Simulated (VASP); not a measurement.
Calculation: PBE GGA, VASP's PBE PAW potentials (set 64) (plane waves; VASP).

Input for VASP

File KPOINTS:
```
K-points
0
gamma
5 5 5
```

**POSCAR**
```
KMgF3
3.978470
  1.0000000000   0.0000000000   0.0000000000
  0.0000000000   1.0000000000   0.0000000000
  0.0000000000   0.0000000000   1.0000000000
K Mg F
1 1 3
Cartesian
  0.5001550000   0.4922370000   0.4770720000
 -0.0117440000  -0.0124230000   0.0048870000
 -0.0036570000   0.5088130000   0.0333430000
  0.4990920000   0.0170490000  -0.0294880000
  0.0161550000  -0.0056760000   0.5141870000
```

INCAR:
```
SYSTEM = KMgF3
PREC = Accurate
ENCUT = 400
EDIFF = 1E-6
NELM = 100
ALGO = Normal
LREAL = .FALSE.
LASPH = .TRUE.
ISMEAR = -1
SIGMA = 0.05
GGA = PE
LWAVE = .FALSE.
LCHARG = .FALSE.
ISIF = 2
```

POTCAR, in this order: K_sv Mg F (PBE.64 set). Program: vasp_std.

Output of the run:

### OSZICAR
```
       N       E                     dE             d eps       ncg     rms          rms(c)
DAV:   1     0.204274272723E+03    0.20427E+03   -0.15647E+04  2656   0.125E+03
DAV:   2    -0.165879510585E+02   -0.22086E+03   -0.21435E+03  3312   0.354E+02
DAV:   3    -0.261908525302E+02   -0.96029E+01   -0.95818E+01  3700   0.706E+01
DAV:   4    -0.264771541678E+02   -0.28630E+00   -0.28583E+00  3768   0.792E+00
DAV:   5    -0.264786097451E+02   -0.14556E-02   -0.14555E-02  3332   0.565E-01    0.869E+00
DAV:   6    -0.243759388161E+02    0.21027E+01   -0.84842E+00  2800   0.215E+01    0.395E+00
DAV:   7    -0.243593594735E+02    0.16579E-01   -0.25395E-01  3428   0.337E+00    0.251E+00
DAV:   8    -0.243571476146E+02    0.22119E-02   -0.68679E-02  2952   0.281E+00    0.269E-01
DAV:   9    -0.243569899716E+02    0.15764E-03   -0.12897E-02  3336   0.820E-01    0.121E-01
DAV:  10    -0.243573266251E+02   -0.33665E-03   -0.96729E-04  3280   0.252E-01    0.584E-02
DAV:  11    -0.243573621503E+02   -0.35525E-04   -0.13745E-04  3032   0.976E-02    0.191E-02
DAV:  12    -0.243573536808E+02    0.84695E-05   -0.37401E-05  2964   0.450E-02    0.207E-03
DAV:  13    -0.243573536810E+02   -0.19782E-09   -0.93680E-07  2100   0.825E-03
   1 F= -.24357354E+02 E0= -.24357354E+02  d E =-.938454E-10
```

### OUTCAR
```
------------------------ aborting loop because EDIFF is reached ----------------------------------------
  FORCE on cell =-STRESS in cart. coord.  units (eV):
  Direction    XX          YY          ZZ          XY          YZ          ZX
  --------------------------------------------------------------------------------------
  Total       -1.4718680     -1.3719185     -1.5302663     -0.0155770     -0.0062781      0.0333337
  in kB      -37.4482199    -34.9052411    -38.9340289     -0.3963204     -0.1597314      0.8480965
  external PRESSURE =     -37.0958300 kB  Pullay stress =       0.0000000 kB
  volume of cell :       62.97
      direct lattice vectors                 reciprocal lattice vectors
     3.978470000  0.000000000  0.000000000     0.251352907  0.000000000  0.000000000
     0.000000000  3.978470000  0.000000000     0.000000000  0.251352907  0.000000000
     0.000000000  0.000000000  3.978470000     0.000000000  0.000000000  0.251352907
 POSITION                                       TOTAL-FORCE (eV/Angst)
 -----------------------------------------------------------------------------------
      1.98985      1.95835      1.89802        -0.046641      0.051052      0.303241
      3.93175      3.92905      0.01944         0.448257      0.737924      0.079114
      3.96392      2.02430      0.13265        -0.020372     -0.681495     -0.268933
      1.98562      0.06783      3.86115        -0.137289     -0.172713      0.416078
      0.06427      3.95589      2.04568        -0.243956      0.065231     -0.529500
 -----------------------------------------------------------------------------------
    total drift:                                0.000048      0.000827     -0.000692
  FREE ENERGIE OF THE ION-ELECTRON SYSTEM (eV)
  ---------------------------------------------------
  free  energy   TOTEN  =       -24.3573536810 eV

  energy  without entropy=      -24.3573536809  energy(sigma->0) =      -24.35735368
```
(Selected blocks of OUTCAR.)

At this cut-off the stress carries a Pulay error, which pulls relaxed volumes low.

The structure comes from a computed database's KMgF3 entry; how it stands against other phases isn't given here. The cell was not relaxed at this level, atoms are displaced from their ideal sites.
